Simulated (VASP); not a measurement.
OSZICAR of a VASP run on GeF4 (space group I-43m):

File OSZICAR:
```
       N       E                     dE             d eps       ncg     rms          rms(c)
DAV:   1     0.482300306009E+03    0.48230E+03   -0.22987E+04  1204   0.317E+03
DAV:   2     0.333802599384E+02   -0.44892E+03   -0.43930E+03  1226   0.829E+02
DAV:   3    -0.238849444580E+02   -0.57265E+02   -0.57077E+02  1049   0.194E+02
DAV:   4    -0.267301462664E+02   -0.28452E+01   -0.28419E+01  1296   0.489E+01
DAV:   5    -0.267885532887E+02   -0.58407E-01   -0.58382E-01  1198   0.678E+00    0.991E+00
DAV:   6    -0.244833053606E+02    0.23052E+01   -0.75222E+00  1437   0.764E+01    0.434E+00
DAV:   7    -0.244276129423E+02    0.55692E-01   -0.66910E-01  1251   0.637E+00    0.232E+00
DAV:   8    -0.243930250002E+02    0.34588E-01   -0.12622E-01  1314   0.407E+00    0.414E-01
DAV:   9    -0.243915094399E+02    0.15156E-02   -0.19070E-02  1400   0.400E+00    0.163E-01
DAV:  10    -0.243920896186E+02   -0.58018E-03   -0.38377E-03  1135   0.498E-01    0.772E-02
DAV:  11    -0.243921179132E+02   -0.28295E-04   -0.25107E-04  1153   0.169E-01    0.393E-02
DAV:  12    -0.243921219514E+02   -0.40382E-05   -0.13662E-05  1224   0.316E-02    0.197E-02
DAV:  13    -0.243921238806E+02   -0.19291E-05   -0.99998E-06  1200   0.695E-02    0.203E-03
DAV:  14    -0.243921239633E+02   -0.82740E-07   -0.64394E-07  1614   0.216E-02
   1 F= -.24392124E+02 E0= -.24392124E+02  d E =0.000000E+00
```

### Question
Which electronic solver shows in the log?

### Answer
It is blocked Davidson (ALGO = Normal, or the opening steps of other solvers). The INCAR had ALGO = Normal.

### Question
Can the final energy be trusted as converged?

### Answer
Self-consistency was reached. It stopped with EDIFF = 1E-7, NELM = 100 (PBEsol GGA, plane waves, VASP's PBE PAW potentials (set 64)).

The structure comes from a computed database's GeF4 entry (I-43m); how it stands against other phases isn't given here. It was relaxed first, which changed the volume by +7 %.
